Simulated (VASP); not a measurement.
VASP runs on Si₂Tc (space group Fm-3m) share one base input (PBE GGA, plane waves, VASP's PBE PAW potentials (set 64)) and change the settings named in each case.

**INCAR**
```
SIGMA  =  0.1
EDIFF  =  1E-6   # SCF stop (eV)
NELM  =  100   # most electronic steps
ISMEAR  =  0
GGA  =  PE   # PBE
ALGO  =  Normal   # blocked Davidson
LCHARG  =  .False.
SYSTEM  =  Si2Tc
LREAL  =  .False.
LASPH  =  .True.
LMAXMIX  =  4
ENCUT  =  300   # plane-wave cut-off (eV)
ISIF  =  2
LWAVE  =  .False.
PREC  =  Accurate
```

### POSCAR
```
Si2Tc
1.0
  0.0000000000   3.0763380000   3.0763380000
  3.0763380000   0.0000000000   3.0763380000
  3.0763380000   3.0763380000   0.0000000000
Tc Si
1 2
Cart
  0.0000000000   0.0000000000   0.0000000000
  1.5381690000   1.5381690000   1.5381690000
  4.6145070000   4.6145070000   4.6145070000
```

KPOINTS:
```
Automatic
0
Gamma
 8 8 8
```

POTCAR, in this order: Tc_pv Si (PBE.64 set). Program: vasp_std.

```json
[
 {"change": "base run", "E(σ→0) (eV/atom)": "-6.7547", "pressure (GPa)": "-20.33", "−TS (eV)": "-0.0189"},
 {"change": "GGA removed, POTCAR Tc_pv Si (LDA.64 set)", "E(σ→0) (eV/atom)": "-7.4931", "pressure (GPa)": "-25.02", "−TS (eV)": "-0.0179"},
 {"change": "GGA_COMPAT = .FALSE., LNONCOLLINEAR = .TRUE., LSORBIT = .TRUE., MAGMOM = 0.0 0.0 0.0 0.0 0.0 0.0 0.0 0.0 0.0, program vasp_ncl", "E(σ→0) (eV/atom)": "-6.7889", "pressure (GPa)": "[?]", "−TS (eV)": "[?]"},
 {"change": "KPOINTS 4×4×4 Γ-centred mesh", "E(σ→0) (eV/atom)": "-6.7308", "pressure (GPa)": "-20.28", "−TS (eV)": "-0.0375"}
]
```

**Question.** What belongs in the gaps?

**Answer.** 
- GGA_COMPAT = .FALSE., LNONCOLLINEAR = .TRUE., LSORBIT = .TRUE., MAGMOM = 0.0 0.0 0.0 0.0 0.0 0.0 0.0 0.0 0.0, program vasp_ncl, pressure (GPa): -20.26
- GGA_COMPAT = .FALSE., LNONCOLLINEAR = .TRUE., LSORBIT = .TRUE., MAGMOM = 0.0 0.0 0.0 0.0 0.0 0.0 0.0 0.0 0.0, program vasp_ncl, −TS (eV): -0.0191

Energies of different potentials or functionals have different zeros.  At 300 eV the pressure can carry a Pulay error.

Left out are runs that ran out of time, are held back, or changed the cell or the kind of run, fixed moments of cells without a moment, rows past the twelfth, gaps on odd meshes, pressures of charged cells and columns that move by less than the noise.

The structure was generated: Si2Tc was put into an ordered model structure, which need not be its known phase. The cell was not relaxed at this level, its lattice was scaled by up to 2.5 %.
